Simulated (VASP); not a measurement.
Consider the following.

```
Cu2ZnGeS4
1.0
   -2.68640     2.68640     5.38121
    2.68640    -2.68640     5.38121
    2.68640     2.68640    -5.38121
Cu Zn Ge S
2 1 1 4
Direct
  0.00000   0.00000   0.00000
  0.75000   0.25000   0.50000
  0.25000   0.75000   0.50000
  0.50000   0.50000   0.00000
  0.62900   0.62800   0.51300
  0.11500   0.11600   0.48700
  0.37200   0.88500   0.00100
  0.88400   0.37100   0.99900
```

Level of theory: PBE GGA, VASP's PBE PAW potentials (set 64) (plane waves; VASP). Run with 300 eV cut-off, 4×4×4 Γ-centred mesh, Gaussian smearing of 0.10 eV, potentials Cu Zn Ge_d S.

At this cut-off the stress carries a Pulay error, which pulls relaxed volumes low.

Task: Give the stress tensor in GPa (positive for a compressed cell).

Result: 
```
-1.69   0.00   0.00
 0.00  -1.69   0.00
 0.00   0.00  -2.07
```
The pressure is its mean diagonal, -1.82 GPa.

The structure was generated: ZnCu2GeS4 was put into an ordered model structure, which need not be its known phase. The cell was not relaxed at this level.
